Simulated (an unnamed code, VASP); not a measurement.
# ZrPb2O2 (2 units of ZrO2 (111) on Pb(111)): VASP beside the unnamed code, part 2 of 2

Aim: how closely do two programs agree when they are given the same cell, functional and k mesh?

VASP 6.6.1 and the unnamed code.

So far: Starting point; the unnamed code: band structure, PBE with D3(BJ).

### 3. VASP: band structure, PBE with D3(BJ)

Level of this step: PBE with D3(BJ); plane waves and PAW (Pb, O, Zr_sv) (VASP).

The same cell, functional, mesh and smearing now go to VASP, with its own data sets and cutoff.

Lines of VASP's logs that name or quote its potential files are left out.

INCAR

```
SYSTEM = ZrPb2O2
PREC = Normal
ENCUT = 400
EDIFF = 1E-06
NELM = 120
ISMEAR = -1
SIGMA = 0.1
LREAL = .FALSE.
ALGO = Fast
GGA = PE
IVDW = 12
NBANDS = 56
LASPH = .TRUE.
LORBIT = 11
LWAVE = .FALSE.
LCHARG = .TRUE.
IDIPOL = 3
LDIPOL = .TRUE.
DIPOL = 0.5 0.5 0.556
LVHAR = .TRUE.
LVACPOTAV = .TRUE.
LELF = .TRUE.
NEDOS = 1500
```

POSCAR

```
ZrPb2O2
1.0
    3.5850313800      0.0000000000      0.0000000000
   -1.7925156900      3.1047282500      0.0000000000
    0.0000000000      0.0000000000     32.5824710400
Pb O Zr
4 4 2
Direct
    0.0000000000      0.0000000000      0.2595796709
    0.6666666700      0.3333333300      0.3437185679
    0.3333333300      0.6666666700      0.4310293944
    0.0000000000      0.0000000000      0.5125871744
    0.3333333333      0.6666666667      0.6002504153
    0.6666666633      0.3333333367      0.6477312861
    0.9999999933      0.0000000067      0.6896990511
    0.3333333333      0.6666666667      0.7374972212
    0.9999999933      0.0000000067      0.6245982111
    0.6666666633      0.3333333367      0.7128758102
```

KPOINTS

```
Automatic mesh
0
Gamma
12 12 1
0 0 0
```

KPOINTS_OPT

```
Line mode
14
Line-mode
Reciprocal
  0.00000000   0.00000000   0.00000000 GAMMA
  0.50000000   0.00000000   0.00000000 M

  0.50000000   0.00000000   0.00000000 M
  0.33333333   0.33333333   0.00000000 K

  0.33333333   0.33333333   0.00000000 K
  0.00000000   0.00000000   0.00000000 GAMMA
```

The projector-augmented-wave data sets are Pb, O and Zr_sv (PBE family, release 64).

Started as:

```
$ mpirun -np 4 vasp_std
```

Numbers of over 12 decimals in the logs are rounded to 6 here.

Output:

```text
[banner, memory and clock lines left out]
running    4 mpi-ranks, on    1 nodes
 distrk:  each k-point on    4 cores,    1 groups
 distr:  one band on    1 cores,    4 groups

 POSCAR found type information on POSCAR PbO Zr
 POSCAR found :  3 types and      10 ions
 LDA part: xc-table for (Slater+PW92), standard interpolation
 POSCAR, INCAR and KPOINTS ok, starting setup
 FFT: planning ... GRIDC
 FFT: planning ... GRID_SOFT
 FFT: planning ... GRID
 WAVECAR not read
 entering main loop
       N       E                     dE             d eps       ncg     rms          rms(c)
DAV:   1     0.484224224613E+03    0.48422E+03   -0.24163E+04  2352   0.780E+02
DAV:   2    -0.198962537950E+02   -0.50412E+03   -0.47390E+03  2752   0.231E+02
DAV:   3    -0.804269283557E+02   -0.60531E+02   -0.59793E+02  2944   0.765E+01
DAV:   4    -0.832288347384E+02   -0.28019E+01   -0.27908E+01  3272   0.149E+01
DAV:   5    -0.833938547707E+02   -0.16502E+00   -0.16496E+00  3024   0.251E+00    0.337E+01
RMM:   6    -0.707791686792E+02    0.12615E+02   -0.34976E+01  2482   0.176E+01    0.144E+01
RMM:   7    -0.849143867398E+02   -0.14135E+02   -0.37424E+00  2928   0.553E+00    0.129E+01
RMM:   8    -0.965172715684E+02   -0.11603E+02   -0.46348E+00  3318   0.382E+00    0.341E+01
RMM:   9    -0.736317717425E+02    0.22885E+02   -0.21683E+00  2894   0.393E+00    0.112E+01
RMM:  10    -0.728050103945E+02    0.82676E+00   -0.27537E+00  2818   0.506E+00    0.920E+00
RMM:  11    -0.705461812885E+02    0.22588E+01   -0.23374E+00  2935   0.480E+00    0.290E+00
RMM:  12    -0.704312438859E+02    0.11494E+00   -0.32195E-01  3283   0.157E+00    0.256E+00
RMM:  13    -0.703117663118E+02    0.11948E+00   -0.12874E-01  3639   0.918E-01    0.196E+00
RMM:  14    -0.701995447785E+02    0.11222E+00   -0.62279E-02  3458   0.673E-01    0.140E+00
RMM:  15    -0.701037449487E+02    0.95800E-01   -0.12946E-01  3494   0.100E+00    0.373E-01
RMM:  16    -0.701147402607E+02   -0.10995E-01   -0.25892E-02  3416   0.503E-01    0.521E-01
RMM:  17    -0.700997560939E+02    0.14984E-01   -0.19211E-02  3611   0.364E-01    0.234E-01
RMM:  18    -0.700928969166E+02    0.68592E-02   -0.13336E-02  3703   0.284E-01    0.179E-01
RMM:  19    -0.700908379354E+02    0.20590E-02   -0.47763E-03  4016   0.173E-01    0.147E-01
RMM:  20    -0.700895294562E+02    0.13085E-02   -0.20951E-03  4055   0.110E-01    0.154E-01
RMM:  21    -0.700866332865E+02    0.28962E-02   -0.11480E-03  3804   0.972E-02    0.106E-01
WARNING in EDDRMM: call to ZHEGV failed, returncode =   6  3      4
RMM:  22    -0.700859877772E+02    0.64551E-03   -0.58305E-04  4011   0.597E-02    0.995E-02
RMM:  23    -0.700826685977E+02    0.33192E-02   -0.65869E-04  3786   0.669E-02    0.747E-02
RMM:  24    -0.700811518388E+02    0.15168E-02   -0.38814E-04  3800   0.501E-02    0.621E-02
RMM:  25    -0.700797332670E+02    0.14186E-02   -0.47208E-04  3833   0.527E-02    0.374E-02
RMM:  26    -0.700791992424E+02    0.53402E-03   -0.26232E-04  3846   0.410E-02    0.291E-02
RMM:  27    -0.700790536748E+02    0.14557E-03   -0.12693E-04  3916   0.281E-02    0.241E-02
RMM:  28    -0.700790162239E+02    0.37451E-04   -0.64271E-05  3897   0.198E-02    0.244E-02
RMM:  29    -0.700790202939E+02   -0.40700E-05   -0.23859E-05  3708   0.134E-02    0.247E-02
RMM:  30    -0.700789299130E+02    0.90381E-04   -0.54725E-05  3771   0.182E-02    0.197E-02
RMM:  31    -0.700789222077E+02    0.77053E-05   -0.21025E-05  3692   0.132E-02    0.123E-02
RMM:  32    -0.700789202370E+02    0.19707E-05   -0.10582E-05  3442   0.919E-03    0.126E-02
RMM:  33    -0.700789256521E+02   -0.54151E-05   -0.68922E-06  3320   0.807E-03    0.174E-02
RMM:  34    -0.700789259122E+02   -0.26013E-06   -0.36755E-06  2816   0.660E-03
|                                                                             |
|           W    W    AA    RRRRR   N    N  II  N    N   GGGG   !!!           |
|           W    W   A  A   R    R  NN   N  II  NN   N  G    G  !!!           |
|           W    W  A    A  R    R  N N  N  II  N N  N  G       !!!           |
|           W WW W  AAAAAA  RRRRR   N  N N  II  N  N N  G  GGG   !            |
|           WW  WW  A    A  R   R   N   NN  II  N   NN  G    G                |
|           W    W  A    A  R    R  N    N  II  N    N   GGGG   !!!           |
|                                                                             |
|     Did not find any points to average over, which means that no vacuum     |
|     field-free region was found. Please increase the size of  your cell     |
|     in the dimension of the dipole correction to obtain accurate            |
|     workfunction values.                                                    |
|                                                                             |

   1 F= -.72672618E+02 E0= -.72634014E+02  d E =-.772074E-01
 Start KPOINTS_OPT (optional k-point list driver)
k-point batch [1-19\42]
       N       E                     dE             ncg
DAV:   1    -0.524658264142E+04   -0.26146E+05     2336
DAV:   2    -0.140973218716E+05   -0.88507E+04     2712
DAV:   3    -0.151772943743E+05   -0.10800E+04     2976
DAV:   4    -0.152433217076E+05   -0.66027E+02     3448
DAV:   5    -0.152457269315E+05   -0.24052E+01     2848
DAV:   6    -0.152457831915E+05   -0.56260E-01     3112
DAV:   7    -0.152457854925E+05   -0.23010E-02     2952
DAV:   8    -0.152457855392E+05   -0.46685E-04     3112
DAV:   9    -0.152457855406E+05   -0.14385E-05     2256
DAV:  10    -0.152457855407E+05   -0.74275E-07     1688
[...]
k-point batch [39-42\42]
       N       E                     dE             ncg
DAV:   1     0.229793704579E+05   -0.10736E+04      464
DAV:   2     0.208080207067E+05   -0.21713E+04      568
DAV:   3     0.205699897462E+05   -0.23803E+03      616
DAV:   4     0.205557408438E+05   -0.14249E+02      712
DAV:   5     0.205550841598E+05   -0.65668E+00      608
DAV:   6     0.205550715850E+05   -0.12575E-01      656
DAV:   7     0.205550710190E+05   -0.56596E-03      616
DAV:   8     0.205550710101E+05   -0.88743E-05      624
DAV:   9     0.205550710099E+05   -0.28009E-06      512
```

Parts of OUTCAR (step 3):

```text
ion  position               nearest neighbor table
   1  0.000  0.000  0.260-   2 3.44   2 3.44   2 3.44
   2  0.667  0.333  0.344-   1 3.44   1 3.44   1 3.44   3 3.52   3 3.52   3 3.52
   3  0.333  0.667  0.431-   4 3.37   4 3.37   4 3.37   2 3.52   2 3.52   2 3.52
   4  0.000  0.000  0.513-   3 3.37   3 3.37   3 3.37   9 3.65
   5  0.333  0.667  0.600-   9 2.22   9 2.22   9 2.22
   6  0.667  0.333  0.648-  10 2.12   9 2.20   9 2.20   9 2.20
   7  1.000  0.000  0.690-   9 2.12  10 2.20  10 2.20  10 2.20
   8  0.333  0.667  0.737-  10 2.22  10 2.22  10 2.22
   9  1.000  0.000  0.625-   7 2.12   6 2.20   6 2.20   6 2.20   5 2.22   5 2.22   5 2.22  10 3.54
                            10 3.54  10 3.54   4 3.65
  10  0.667  0.333  0.713-   6 2.12   7 2.20   7 2.20   7 2.20   8 2.22   8 2.22   8 2.22   9 3.54
                             9 3.54   9 3.54

  LATTYP: Found a hexagonal cell.
 ALAT       =     3.5850313800
 C/A-ratio  =     9.0884758281

 Subroutine GETGRP returns: Found  6 space group operations
 (whereof  6 operations were pure point group operations)

The static configuration has the point symmetry C_3v.

 Found     19 irreducible k-points:

   k-points           NKPTS =     19   k-points in BZ     NKDIM =     19   number of bands    NBANDS=     56

   dimension x,y,z NGX =    18 NGY =   18 NGZ =  160
   dimension x,y,z NGXF=    36 NGYF=   36 NGZF=  320

   ENCUT  =  400.0 eV  29.40 Ry    5.42 a.u.   5.85  5.85 53.13*2*pi/ulx,y,z

   NELECT =      64.0000    total number of electrons

 k-points in reciprocal lattice and weights: Automatic mesh
   0.00000000  0.00000000  0.00000000       0.007
   0.08333333  0.00000000  0.00000000       0.042
   0.16666667  0.00000000  0.00000000       0.042
   0.25000000  0.00000000  0.00000000       0.042
   0.33333333  0.00000000  0.00000000       0.042
   0.41666667  0.00000000  0.00000000       0.042
   0.50000000  0.00000000  0.00000000       0.021
   0.08333333  0.08333333  0.00000000       0.042
   0.16666667  0.08333333  0.00000000       0.083
[...]
0.33333333  0.25000000  0.00000000       0.083
   0.33333333  0.33333333  0.00000000       0.014

 dipolmoment           0.000000      0.000000      0.015466 electrons x Angstroem

 average (electrostatic) potential at core
       1 -46.2555       2 -46.1956       3 -46.1650       4 -46.2512       5 -74.3830
       6 -75.0418       7 -75.0248       8 -74.2546       9 -84.1745      10 -84.1973

 E-fermi :   1.4367

 k-point     1 :       0.0000    0.0000    0.0000
  band No.  band energies     occupation
    ...
     26      -2.0968      2.00000
     27      -1.6696      2.00000
     28      -1.6690      2.00000
     29      -1.4566      2.00000
     30       0.5202      1.99979
     31       2.5315      0.00004
     32       2.5315      0.00004
     33       2.9409      0.00000
     34       2.9410      0.00000
     35       3.0425      0.00000
    ...

 k-point     2 :       0.0833    0.0000    0.0000
  band No.  band energies     occupation
    ...
     26      -1.9928      2.00000
     27      -1.7143      2.00000
     28      -1.6366      2.00000
     29      -1.3275      2.00000
     30       0.6039      1.99952
     31       2.5488      0.00003
     32       2.5738      0.00002
     33       2.9816      0.00000
     34       3.0549      0.00000
     35       3.0986      0.00000
    ...

 k-point     3 :       0.1667    0.0000    0.0000
  band No.  band energies     occupation
    ...
     26      -1.8441      2.00000
     27      -1.7280      2.00000
     28      -1.6629      2.00000
     29      -1.0253      2.00000
     30       0.8068      1.99633
     31       2.6239      0.00001
     32       2.7317      0.00000
     33       2.7985      0.00000
     34       3.0908      0.00000
     35       3.2914      0.00000
    ...

 Edisp (eV)   -2.59369

  Total     -10.29947   -10.29947    -2.06089     0.00000     0.00000     0.00000
  in kB     -45.50139   -45.50139    -9.10468     0.00000     0.00000     0.00000
  external pressure =      -33.37 kB  Pullay stress =        0.00 kB

  energy-cutoff  :      400.00
  volume of cell :      362.66
      direct lattice vectors                 reciprocal lattice vectors
     3.585031380  0.000000000  0.000000000     0.278937586  0.161044690  0.000000000
    -1.792515690  3.104728250  0.000000000     0.000000000  0.322089381  0.000000000
     0.000000000  0.000000000 32.582471040     0.000000000  0.000000000  0.030691349

 POSITION                                       TOTAL-FORCE (eV/Angst)
 -----------------------------------------------------------------------------------
      0.00000      0.00000      8.45775        -0.000000     -0.000000     -0.009147
      1.79252      1.03491     11.19920        -0.000000     -0.000000     -0.027664
     -0.00000      2.06982     14.04400         0.000000     -0.000000     -0.021155
      0.00000      0.00000     16.70136         0.000000      0.000000     -0.011796
     -0.00000      2.06982     19.55764         0.000000     -0.000000      0.011407
      1.79252      1.03491     21.10469        -0.000000     -0.000000      0.017251
      3.58503      0.00000     22.47210         0.000000      0.000000      0.007665
     -0.00000      2.06982     24.02948        -0.000000     -0.000000      0.000952
      3.58503      0.00000     20.35095        -0.000000      0.000000      0.023143
      1.79252      1.03491     23.22726         0.000000     -0.000000      0.009343
 -----------------------------------------------------------------------------------
    total drift:                                0.000118     -0.000136     -0.008888

  FREE ENERGIE OF THE ION-ELECTRON SYSTEM (eV)
  ---------------------------------------------------
  free  energy   TOTEN  =       -72.6726175810 eV

  energy  without entropy=      -72.5954101863  energy(sigma->0) =      -72.63401388

 vacuum level on the upper side and lower side of the slab         5.608         5.329

 total charge
# of ion       s       p       d       tot
------------------------------------------
    1        1.728   1.254   0.049   3.031
    2        1.745   1.307   0.067   3.118
    3        1.742   1.333   0.071   3.147
    4        1.729   1.288   0.056   3.073
    5        1.589   3.457   0.000   5.047
    6        1.592   3.559   0.000   5.150
    7        1.592   3.558   0.000   5.150
    8        1.585   3.459   0.000   5.044
    9        2.167   6.038   1.313   9.518
   10        2.165   6.036   1.304   9.505
--------------------------------------------------
tot         17.635  31.288   2.860  51.783

[... 3 further parts left out ...]
```

The data set Pb keeps the semicore shell frozen, which is cheaper and a little less accurate.

### 4. Comparison

Known differences besides the potentials themselves: the data sets hold 104 valence electrons in the unnamed code (default PAW (the set named soft_2) files) and 64 in VASP; the cutoff is 420 eV in the unnamed code and 400 eV in VASP (PREC = Normal). Total energies have different zeros and are not compared.

Compared:

| quantity | unnamed code | VASP | difference |
| --- | --- | --- | --- |
| work function, lower of the two faces (eV) | 3.92 | 3.89 | +0.03 |
| work function, higher of the two faces (eV) | 4.17 | 4.17 | -0.01 |

At this near-relaxed geometry the largest component of a force difference is 37 meV/Å. Levels from 3 eV below to 2 eV above the Fermi level differ by 6 meV r.m.s. and 19 meV at most; each VASP level is matched to the nearest of the unnamed code, which flatters the figure a little. VASP's log warns that it found no field-free region in the vacuum, so its work functions are uncertain.

### 5. Outcome

```json
{
 "r.m.s. difference of levels near the Fermi level (band structure, PBE with D3(BJ))": "6.0 meV",
 "r.m.s. force difference (band structure, PBE with D3(BJ))": "12 meV/Å"
}
```

The r.m.s. force difference is 12 meV/Å (band structure, PBE with D3(BJ)), at about the 12 meV/Å picked in this series as the mark of a large difference. Such differences can come from data sets, numerical settings and the points named under the comparisons, not from the functional's error against experiment.

[Lines on the potential files, build, host, timing and source positions are cut from VASP's logs without a mark.]

[Logs are printed without paths, hosts, clocks, repeated set-up lines and the standing remarks that a program may print on its own settings, such as how far it seeks lower states.]

[Hosts, paths, dates, database ids (printed as entryN), source tags and the programs' standing remarks are cut or masked in the printed files.]
